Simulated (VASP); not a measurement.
Method: PBE GGA, VASP's PBE PAW potentials (set 64) (plane waves; VASP).

VASP input:

File KPOINTS:
```
Regular mesh
0
Gamma
  4 5 1
0 0 0
```

INCAR:
```
! general
SYSTEM   =  CdS(110) slab
PREC     =  Normal
ENCUT    =  400
LREAL    =  .False.   ! projection in real space or not
LASPH    =  .True.   ! aspherical one-centre terms

! electronic loop
EDIFF    =  1E-5   ! SCF stop (eV)
NELM     =  100
NELMIN   =  4
ALGO     =  Normal   ! blocked Davidson
LMAXMIX  =  4   ! l cut-off of mixed one-centre charges

! smearing
ISMEAR   =  0   ! Gaussian
SIGMA    =  0.05   ! width (eV)

! functional
GGA      =  PE

! ions
IBRION   =  2
NSW      =  120   ! most ionic steps
ISIF     =  2   ! forces and stress, cell fixed
EDIFFG   =  -0.03   ! ionic stop

! output
LWAVE    =  .True.
LCHARG   =  .False.

! other
LDIPOL   =  .True.
IDIPOL   =  3
DIPOL    =  0.5 0.5 0.5
```

**POSCAR**
```
CdS(110) slab
1
    5.9367710026     0.0000000000     0.0000000000
    0.0000000000     4.1979305584    -0.0000000000
   -0.0000000000    -0.0000000000    32.0926804658
Cd S
8 8
Direct
  0.9465075289   0.0000000000   0.7149285832
  0.5120012719   0.5000000000   0.6680705367
  0.0086217442   0.0000000000   0.5970256273
  0.5081864145   0.5000000000   0.5344248554
  0.0081864145   0.0000000000   0.4655751446
  0.5086217442   0.5000000000   0.4029743727
  0.0120012719   0.0000000000   0.3319294633
  0.4465075289   0.5000000000   0.2850714168
  0.2633664416   0.0000000000   0.6627517303
  0.7478660393   0.5000000000   0.7342945542
  0.2569954540   0.0000000000   0.5317900655
  0.7564551056   0.5000000000   0.6000407845
  0.2564551056   0.0000000000   0.3999592155
  0.7569954540   0.5000000000   0.4682099345
  0.2478660393   0.0000000000   0.2657054458
  0.7633664416   0.5000000000   0.3372482697
```

POTCAR, in this order: Cd S (PBE.64 set). Program: vasp_std.

Output

OUTCAR:
```
 ion  position               nearest neighbor table
   1  0.947  0.000  0.715-  10 2.49  10 2.49   9 2.52   2 3.65   2 3.65
   2  0.512  0.500  0.668-  10 2.55   9 2.57   9 2.57  12 2.62   1 3.65   1 3.65
   3  0.009  0.000  0.597-  11 2.56  12 2.58  12 2.58   9 2.60
   4  0.508  0.500  0.534-  12 2.57  11 2.58  11 2.58  14 2.59
   5  0.008  0.000  0.466-  13 2.57  14 2.58  14 2.58  11 2.59
   6  0.509  0.500  0.403-  14 2.56  13 2.58  13 2.58  16 2.60
   7  0.012  0.000  0.332-  15 2.55  16 2.57  16 2.57  13 2.62   8 3.65   8 3.65
   8  0.447  0.500  0.285-  15 2.49  15 2.49  16 2.52   7 3.65   7 3.65
   9  0.263  0.000  0.663-   1 2.52   2 2.57   2 2.57   3 2.60
  10  0.748  0.500  0.734-   1 2.49   1 2.49   2 2.55
  11  0.257  0.000  0.532-   3 2.56   4 2.58   4 2.58   5 2.59
  12  0.756  0.500  0.600-   4 2.57   3 2.58   3 2.58   2 2.62
  13  0.256  0.000  0.400-   5 2.57   6 2.58   6 2.58   7 2.62
  14  0.757  0.500  0.468-   6 2.56   5 2.58   5 2.58   4 2.59
  15  0.248  0.000  0.266-   8 2.49   8 2.49   7 2.55
  16  0.763  0.500  0.337-   8 2.52   7 2.57   7 2.57   6 2.60
  LATTYP: Found a simple orthorhombic cell.
 ALAT       =     4.1979305584
 B/A-ratio  =     1.4142137227
 C/A-ratio  =     7.6448812145
 Subroutine PRICEL returns:
 Original cell was already a primitive cell.
 Subroutine GETGRP returns: Found  4 space group operations
The static configuration has the point symmetry C_1h.
...
```

File OSZICAR:
```
       N       E                     dE             d eps       ncg     rms          rms(c)
DAV:   1     0.968513873532E+03    0.96851E+03   -0.54706E+04  1604   0.113E+03
DAV:   2     0.400218104882E+02   -0.92849E+03   -0.90226E+03  1822   0.311E+02
DAV:   3    -0.497881168826E+02   -0.89810E+02   -0.88800E+02  1768   0.882E+01
DAV:   4    -0.528734551490E+02   -0.30853E+01   -0.30647E+01  1736   0.155E+01
DAV:   5    -0.529762776727E+02   -0.10282E+00   -0.10269E+00  1788   0.277E+00    0.213E+01
DAV:   6    -0.481500262090E+02    0.48263E+01   -0.11096E+01  1848   0.171E+01    0.170E+01
DAV:   7    -0.481435033691E+02    0.65228E-02   -0.46581E+00  1656   0.635E+00    0.572E+00
DAV:   8    -0.480585977773E+02    0.84906E-01   -0.77978E-01  1748   0.437E+00    0.137E+00
DAV:   9    -0.480581090148E+02    0.48876E-03   -0.93837E-02  1710   0.190E+00    0.402E-01
DAV:  10    -0.480595487424E+02   -0.14397E-02   -0.51601E-03  1740   0.369E-01    0.251E-01
DAV:  11    -0.480609602702E+02   -0.14115E-02   -0.92705E-04  1678   0.117E-01    0.146E-01
DAV:  12    -0.480616060490E+02   -0.64578E-03   -0.42542E-04  1686   0.810E-02    0.465E-02
DAV:  13    -0.480617004626E+02   -0.94414E-04   -0.28892E-05  1262   0.248E-02    0.216E-02
DAV:  14    -0.480618267188E+02   -0.12626E-03   -0.24347E-05  1216   0.144E-02    0.962E-03
DAV:  15    -0.480618787989E+02   -0.52080E-04   -0.66587E-06  1130   0.117E-02    0.582E-03
DAV:  16    -0.480619222020E+02   -0.43403E-04   -0.51423E-06  1054   0.567E-03    0.337E-03
DAV:  17    -0.480619418923E+02   -0.19690E-04   -0.14314E-06  1040   0.222E-03    0.189E-03
DAV:  18    -0.480619539104E+02   -0.12018E-04   -0.10350E-06   982   0.160E-03    0.922E-04
DAV:  19    -0.480619616104E+02   -0.76999E-05   -0.69202E-07  1002   0.122E-03
   1 F= -.48061962E+02 E0= -.48061962E+02  d E =-.480620E+02
       N       E                     dE             d eps       ncg     rms          rms(c)
DAV:   1    -0.480622925918E+02   -0.33868E-03   -0.15084E-01  1578   0.127E+00    0.973E-02
DAV:   2    -0.480624414151E+02   -0.14882E-03   -0.17051E-03  1744   0.142E-01    0.383E-02
DAV:   3    -0.480624376072E+02    0.38079E-05   -0.36702E-05  1392   0.243E-02    0.279E-02
DAV:   4    -0.480624352746E+02    0.23326E-05   -0.68175E-06   962   0.157E-02
   2 F= -.48062435E+02 E0= -.48062435E+02  d E =-.473664E-03
```

OUTCAR:
```
------------------------ aborting loop because EDIFF is reached ----------------------------------------
  FORCE on cell =-STRESS in cart. coord.  units (eV):
  Direction    XX          YY          ZZ          XY          YZ          ZX
  --------------------------------------------------------------------------------------
  Total       -1.4618069     -1.6387602     -1.6076639      0.0000000      0.0000000      0.0000000
  in kB       -2.9282561     -3.2827247     -3.2204332      0.0000000      0.0000000      0.0000000
  external PRESSURE =      -3.1438047 kB  Pullay stress =       0.0000000 kB
  volume of cell :      799.82
      direct lattice vectors                 reciprocal lattice vectors
     5.936771003  0.000000000  0.000000000     0.168441734  0.000000000  0.000000000
     0.000000000  4.197930558  0.000000000     0.000000000  0.238212611  0.000000000
     0.000000000  0.000000000 32.092680466     0.000000000  0.000000000  0.031159753
  FREE ENERGIE OF THE ION-ELECTRON SYSTEM (eV)
  ---------------------------------------------------
  free  energy   TOTEN  =       -48.0624352746 eV

  energy  without entropy=      -48.0624352746  energy(sigma->0) =      -48.06243527

 reached required accuracy - stopping structural energy minimisation
```
(Selected blocks of OUTCAR.)

### CONTCAR
```
CdS(110) slab
   1.00000000000000
     5.9367710025999996    0.0000000000000000    0.0000000000000000
     0.0000000000000000    4.1979305584000004    0.0000000000000000
     0.0000000000000000    0.0000000000000000   32.0926804658000009
  Cd              S
     8     8
Direct
     0.9465466134703951    0.0000000000000000    0.7149306060568368
     0.5122464239049423    0.5000000000000000    0.6680417593795905
     0.0085738516966637    0.0000000000000000    0.5969750708082604
     0.5082510960708321    0.5000000000000000    0.5343944457705029
     0.0082510960708321    0.0000000000000000    0.4656055542294971
     0.5085738516966637    0.5000000000000000    0.4030249291917397
     0.0122464239049423    0.0000000000000000    0.3319582406204095
     0.4465466134703951    0.5000000000000000    0.2850693939431632
     0.2630056577387161    0.0000000000000000    0.6627453374717889
     0.7477821108741629    0.5000000000000000    0.7342852928440284
     0.2571177872597549    0.0000000000000000    0.5318134459602695
     0.7564764589845258    0.5000000000000000    0.6000254461452558
     0.2564764589845257    0.0000000000000000    0.3999745538547442
     0.7571177872597549    0.5000000000000000    0.4681865540397305
     0.2477821108741629    0.0000000000000000    0.2657147071559716
     0.7630056577387161    0.5000000000000000    0.3372546625282111
```

**OUTCAR**
```
 val. band max:       -2.3965385536   @ k =   0.0000   0.0000   0.0000

 cond. band min:      -1.0366057463   @ k =   0.0000   0.0000   0.0000


 Fermi energy:        -2.1658600764

 k-point     1 :       0.0000    0.0000    0.0000
  band No.  band energies     occupation
      1     -14.4164      2.00000
      2     -14.3588      2.00000
      3     -14.2382      2.00000
      4     -14.0723      2.00000
      5     -13.9611      2.00000
      6     -13.9372      2.00000
      7     -13.7874      2.00000
      8     -13.7872      2.00000
      9     -10.0442      2.00000
     10     -10.0439      2.00000
     11      -9.9741      2.00000
     12      -9.9690      2.00000
     13      -9.9172      2.00000
     14      -9.9082      2.00000
     15      -9.8925      2.00000
     16      -9.8675      2.00000
     17      -9.8439      2.00000
     18      -9.8302      2.00000
     19      -9.8187      2.00000
     20      -9.8182      2.00000
     21      -9.7763      2.00000
     22      -9.7659      2.00000
     23      -9.7632      2.00000
     24      -9.7430      2.00000
     25      -9.7420      2.00000
     26      -9.7136      2.00000
     27      -9.6789      2.00000
     28      -9.6785      2.00000
     29      -9.6437      2.00000
     30      -9.6397      2.00000
     31      -9.6366      2.00000
     32      -9.6271      2.00000
     33      -9.6015      2.00000
     34      -9.5620      2.00000
     35      -9.5556      2.00000
     36      -9.5464      2.00000
     37      -9.5450      2.00000
     38      -9.5411      2.00000
     39      -9.5368      2.00000
     40      -9.5189      2.00000
     41      -9.5066      2.00000
     42      -9.4843      2.00000
     43      -9.4697      2.00000
     44      -9.4210      2.00000
     45      -9.3029      2.00000
     46      -9.1626      2.00000
     47      -9.0952      2.00000
     48      -9.0782      2.00000
     49      -6.0787      2.00000
     50      -6.0273      2.00000
     51      -5.8646      2.00000
...
```

The cell is a thin slab with vacuum, built from CdS (zinc blende, a metastable form; wurtzite is the usual one): (110) face.
